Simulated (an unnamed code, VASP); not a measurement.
# Cross-check of Pt16Cl (Cl/Pt(100)) between VASP and the unnamed code, part 2 of 2

One calculation is typed for both programs; each brings its own data sets. How far apart do they land? Of the first pair: The structure shown is the start of the unnamed-code relaxation below; VASP solves that cell, so the two are compared at the walk's first step.

VASP 6.6.1 and the unnamed code.

So far: Starting point; the unnamed code: relaxation, PBE; VASP: single point, PBE, start cell, pair 1.

## 4. Differences

Known differences besides the potentials themselves: the data sets hold 295 valence electrons in the unnamed code (on its PAW soft_1 files) and 167 in VASP; the cutoff is 420 eV in the unnamed code and 400 eV in VASP. Total energies have different zeros and are not compared.

Forces on 7 of the 17 atoms, those with the largest forces and the largest differences (eV/Å; atoms numbered as in POSCAR):

```
atom        unnamed x, y, z           VASP x, y, z
 Pt3   0.000, 0.000, -0.542   0.000, 0.000, -0.542
 Pt4  -0.669, -0.669, 0.133  -0.669, -0.669, 0.112
 Pt8   -0.669, 0.669, 0.133   -0.669, 0.669, 0.112
Pt12   0.669, -0.669, 0.133   0.669, -0.669, 0.112
Pt15    0.000, 0.000, 1.101    0.000, 0.000, 1.095
Pt16    0.669, 0.669, 0.133    0.669, 0.669, 0.112
Cl17    0.000, 0.000, 0.956    0.000, 0.000, 0.964
```

The forces differ by 7.6 meV/Å r.m.s., which is 2.1 % of the r.m.s. force of 0.358 eV/Å (both taken over all components). Where the cell holds vacuum, a pressure given here is an average over it and none of the material.

## 5. The unnamed code: relaxation, PBE

This run makes the geometry at which the two programs are then compared.

The structure compared here is the end of the unnamed-code relaxation.

This is the run of step 2 again, met here at its other cell.

## 6. VASP: single point, PBE, relaxed atoms in a fixed cell, pair 2

The same cell, functional, mesh and smearing now go to VASP, with its own data sets.

Contents of INCAR:

```
SYSTEM = Pt16Cl
PREC = Accurate
ENCUT = 400
EDIFF = 1E-06
NELM = 120
ISMEAR = -1
SIGMA = 0.1
LREAL = .FALSE.
ALGO = Normal
GGA = PE
NBANDS = 103
LASPH = .TRUE.
LORBIT = 11
LWAVE = .FALSE.
LCHARG = .FALSE.
ISIF = 2
LDIPOL = .TRUE.
IDIPOL = 3
DIPOL = 0.5 0.5 0.479
LVHAR = .TRUE.
GGA_COMPAT = .FALSE.
NELMDL = -8
KPAR = 4
```

Contents of POSCAR:

```
Pt16Cl
1.0
    5.5437171645      0.0000000000      0.0000000000
    0.0000000000      5.5437171645      0.0000000000
    0.0000000000      0.0000000000     23.4302906179
Pt Cl
16 1
Direct
    0.2500000000      0.2500000000      0.3414383599
    0.0000000000      0.0000000000      0.4250907580
    0.2500000000      0.2500000000      0.5102192884
    0.9954609426      0.9954609426      0.5963642681
    0.2500000000      0.7500000000      0.3414383599
    0.0000000000      0.5000000000      0.4250907580
    0.2500000000      0.7500000000      0.5096156005
    0.9954609426      0.5045390574      0.5963642681
    0.7500000000      0.2500000000      0.3414383599
    0.5000000000      0.0000000000      0.4250907580
    0.7500000000      0.2500000000      0.5096156005
    0.5045390574      0.9954609426      0.5963642681
    0.7500000000      0.7500000000      0.3414383599
    0.5000000000      0.5000000000      0.4250907580
    0.7500000000      0.7500000000      0.5140212754
    0.5045390574      0.5045390574      0.5963642681
    0.2500000000      0.2500000000      0.6679789698
```

Contents of KPOINTS:

```
Automatic mesh
0
Gamma
6 6 1
0 0 0
```

PAW data sets: Pt and Cl (PBE family, release 64).

On the command line:

```console
> mpirun -np 4 vasp_std
```

Numbers of over 12 decimals in the logs are rounded to 6 here.

What it wrote:

```text
[banner, memory and clock lines left out]
running    4 mpi-ranks, on    1 nodes
[...]
[... a notice as in an earlier step ...]

 LDA part: xc-table for (Slater+PW92), standard interpolation
 POSCAR, INCAR and KPOINTS ok, starting setup
[...]
entering main loop
       N       E                     dE             d eps       ncg     rms          rms(c)
DAV:   1     0.104076518295E+04    0.10408E+04   -0.63790E+04  2060   0.112E+03
DAV:   2    -0.190178780312E+02   -0.10598E+04   -0.97994E+03  2528   0.256E+02
DAV:   3    -0.972094070108E+02   -0.78192E+02   -0.72005E+02  2408   0.656E+01
DAV:   4    -0.999870340801E+02   -0.27776E+01   -0.27235E+01  2529   0.125E+01
[...]
DAV:  37    -0.941300120859E+02   -0.30978E-05   -0.23011E-07  1381   0.140E-03    0.118E-03
DAV:  38    -0.941300158135E+02   -0.37276E-05   -0.14687E-07  1336   0.109E-03    0.254E-03
DAV:  39    -0.941300166421E+02   -0.82859E-06   -0.69745E-08  1338   0.799E-04
   1 F= -.94130017E+02 E0= -.93659493E+02  d E =-.941047E+00
```

Parts of OUTCAR (step 6):

```text
  Total       -5.6166568     -5.6166568      0.0591825      0.0000000      0.0000000      0.0000000
  in kB      -12.4970833    -12.4970833      0.1316813      0.0000000      0.0000000      0.0000000
  external PRESSURE =      -8.2874951 kB  Pullay stress =       0.0000000 kB

 POSITION                                       TOTAL-FORCE (eV/Angst)
 -----------------------------------------------------------------------------------
      1.38593      1.38593      8.00000         0.000000     -0.000000     -0.266170
      0.00000      0.00000      9.96000        -0.066975     -0.066975      0.087686
      1.38593      1.38593     11.95459         0.000000     -0.000000     -0.003450
      5.51855      5.51855     13.97299        -0.004147     -0.004147     -0.015517
      1.38593      4.15779      8.00000         0.000000     -0.000000     -0.004640
      0.00000      2.77186      9.96000        -0.066975      0.066975      0.087686
      1.38593      4.15779     11.94044         0.000000     -0.000000     -0.000286
      5.51855      2.79702     13.97299        -0.004147      0.004147     -0.015517
      4.15779      1.38593      8.00000         0.000000     -0.000000     -0.004640
      2.77186      0.00000      9.96000         0.066975     -0.066975      0.087686
      4.15779      1.38593     11.94044         0.000000     -0.000000     -0.000286
      2.79702      5.51855     13.97299         0.004147     -0.004147     -0.015517
      4.15779      4.15779      8.00000         0.000000     -0.000000     -0.009289
      2.77186      2.77186      9.96000         0.066975      0.066975      0.087686
[...]
-----------------------------------------------------------------------------------
    total drift:                               -0.000000      0.000000      0.002084

  FREE ENERGIE OF THE ION-ELECTRON SYSTEM (eV)
  ---------------------------------------------------
  free  energy   TOTEN  =       -94.1300166421 eV

  energy  without entropy=      -93.1889691936  energy(sigma->0) =      -93.65949292

[... 2 parts as in an earlier step ...]

[... 1 further part left out ...]
[key lines of the parts left out:]
E-fermi :   0.3754
```

## 7. Side by side

What differs besides the data sets and the points named for the pairs above, as far as they apply: the data sets hold 295 valence electrons in the unnamed code (on its PAW soft_1 files) and 167 in VASP. Total energies have different zeros and are not compared.

Both answers:

```
                                   quantity  unnamed  VASP  difference
 work function, lower of the two faces (eV)    5.23  5.22       +0.01
work function, higher of the two faces (eV)    5.67  5.67        0.00
```

Forces on 8 of the 17 atoms, those with the largest forces and the largest differences (eV/Å; atoms numbered as in POSCAR):

```
atom        unnamed x, y, z           VASP x, y, z
 Pt1   0.000, 0.000, -0.284   0.000, 0.000, -0.266
 Pt2  -0.067, -0.067, 0.086  -0.067, -0.067, 0.088
 Pt5   0.000, 0.000, -0.019   0.000, 0.000, -0.005
 Pt6   -0.067, 0.067, 0.086   -0.067, 0.067, 0.088
 Pt8   -0.001, 0.001, 0.000  -0.004, 0.004, -0.016
Pt10   0.067, -0.067, 0.086   0.067, -0.067, 0.088
Pt13   0.000, 0.000, -0.025   0.000, 0.000, -0.009
Pt14    0.067, 0.067, 0.086    0.067, 0.067, 0.088
```

The forces differ by 6.4 meV/Å r.m.s., which is 12.2 % of the r.m.s. force of 0.052 eV/Å (both taken over all components). Where the cell holds vacuum, a pressure given here is an average over it and none of the material.

## 8. What came out

```yaml
r_m_s_force_difference_single_point_pbe_start_cell_pair_1: 2.1 % of the r.m.s. force
r_m_s_force_difference_single_point_pbe_relaxed_atoms_in_a_fixed_cell_pair_2: 6.4 meV/Å
```

**Reading.** The r.m.s. force difference is 2.1 % of the r.m.s. force (single point, PBE, start cell, pair 1), within the 3 % picked in this series as the mark of a large difference. The data sets hold unlike numbers of valence electrons (295 in the unnamed code and 167 in VASP), so part of the differences may come from the potentials. How closely two codes agree says nothing of how well the functional describes the real material.

[Lines on the potential files, build, host, timing and source positions are cut from VASP's logs without a mark.]

[Logs are printed without paths, hosts, clocks, repeated set-up lines and the standing remarks that a program may print on its own settings, such as how far it seeks lower states.]

[Hosts, paths, dates, database ids (printed as entryN), source tags and the programs' standing remarks are cut or masked in the printed files.]

[VASP runs that did not converge can be left out without a line of their own.]
